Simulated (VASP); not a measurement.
All values below come from optB86b-vdW, VASP's PBE PAW potentials (set 64) (plane waves; VASP).

The input files of a VASP run:

KPOINTS:
```
k-points along high-symmetry lines
15
Line-mode
Reciprocal
  0.000000   0.000000   0.000000 ! GAMMA
  0.500000   0.000000   0.500000 ! X

  0.500000   0.000000   0.500000 ! X
  0.625000   0.250000   0.625000 ! U

  0.375000   0.375000   0.750000 ! K
  0.000000   0.000000   0.000000 ! GAMMA

  0.000000   0.000000   0.000000 ! GAMMA
  0.500000   0.500000   0.500000 ! L

  0.500000   0.500000   0.500000 ! L
  0.500000   0.250000   0.750000 ! W

  0.500000   0.250000   0.750000 ! W
  0.500000   0.000000   0.500000 ! X
```

INCAR:
```
SYSTEM = EuO
PREC = Accurate
ENCUT = 520
EDIFF = 1E-7
NELM = 100
ALGO = Normal
LREAL = .FALSE.
LASPH = .TRUE.
ISMEAR = 0
SIGMA = 0.05
GGA = MK
PARAM1 = 0.1234
PARAM2 = 1.0
LUSE_VDW = .TRUE.
AGGAC = 0.0
LMAXMIX = 6
LWAVE = .FALSE.
LCHARG = .FALSE.
LORBIT = 11
ICHARG = 11
```

POSCAR:
```
EuO
1
    0.0000000000     2.4670336549     2.4670336549
    2.4670336549     0.0000000000     2.4670336549
    2.4670336549     2.4670336549     0.0000000000
Eu O
1 1
Direct
  0.0000000000   0.0000000000   0.0000000000
  0.5000000000   0.5000000000   0.5000000000
```

POTCAR, in this order: Eu_2 O (PBE.64 set). Program: vasp_std. Read from the step before: CHGCAR.

What VASP printed:

### OSZICAR
```
       N       E                     dE             d eps       ncg     rms          rms(c)
DAV:   1     0.925340403785E+02    0.92534E+02   -0.62496E+03  2020   0.122E+03
DAV:   2     0.121655436996E+01   -0.91317E+02   -0.86471E+02  2773   0.327E+02
DAV:   3    -0.764338262755E+01   -0.88599E+01   -0.79361E+01  3206   0.925E+01
DAV:   4    -0.782019417188E+01   -0.17681E+00   -0.17620E+00  3059   0.108E+01
DAV:   5    -0.782227551747E+01   -0.20813E-02   -0.20794E-02  2873   0.908E-01
DAV:   6    -0.782232980864E+01   -0.54291E-04   -0.54284E-04  2895   0.101E-01
DAV:   7    -0.782233036208E+01   -0.55344E-06   -0.55342E-06  3029   0.119E-02
DAV:   8    -0.782233037427E+01   -0.12194E-07   -0.12206E-07  2154   0.114E-03
   1 F= -.78223304E+01 E0= -.78223304E+01  d E =-.572251E-14
```

**OUTCAR**
```
 val. band max:        1.5879111849   @ k =   0.5000   0.0000   0.5000

 cond. band min:       4.2275892019   @ k =   0.5000   0.0000   0.5000



 k-point     1 :       0.0000    0.0000    0.0000
  band No.  band energies     occupation
      1     -13.7994      2.00000
      2     -12.6512      2.00000
      3     -12.6512      2.00000
      4     -12.6512      2.00000
      5       1.4979      2.00000
      6       1.4979      2.00000
      7       1.4979      2.00000
      8       6.2301      0.00000
      9       7.6027      0.00000
     10       7.6027      0.00000
     11       7.6027      0.00000

 k-point     2 :       0.0357    0.0000    0.0357
  band No.  band energies     occupation
      1     -13.8866      2.00000
      2     -12.6589      2.00000
      3     -12.6589      2.00000
      4     -12.5605      2.00000
      5       1.3823      2.00000
      6       1.4904      2.00000
      7       1.4904      2.00000
      8       6.3257      0.00000
      9       7.5236      0.00000
     10       7.6729      0.00000
     11       7.6729      0.00000

 k-point     3 :       0.0714    0.0000    0.0714
  band No.  band energies     occupation
      1     -14.0856      2.00000
      2     -12.6816      2.00000
      3     -12.6816      2.00000
      4     -12.3554      2.00000
      5       1.0847      2.00000
      6       1.4704      2.00000
      7       1.4704      2.00000
      8       6.5717      0.00000
      9       7.3046      0.00000
     10       7.8794      0.00000
     11       7.8794      0.00000

 k-point     4 :       0.1071    0.0000    0.1071
  band No.  band energies     occupation
      1     -14.3130      2.00000
      2     -12.7180      2.00000
      3     -12.7180      2.00000
      4     -12.1290      2.00000
      5       0.7079      2.00000
      6       1.4439      2.00000
      7       1.4439      2.00000
      8       6.8933      0.00000
      9       6.9881      0.00000
     10       8.2111      0.00000
...
```

The 4f electrons are frozen in the core of the lanthanide potential, so 4f levels, which can set the real gap, and their magnetism are missing. The density is held fixed in this step, so its total energy and stress have no physical meaning.

The compound is EuO in the rock salt structure. It was relaxed first, which changed the volume by -12 %.
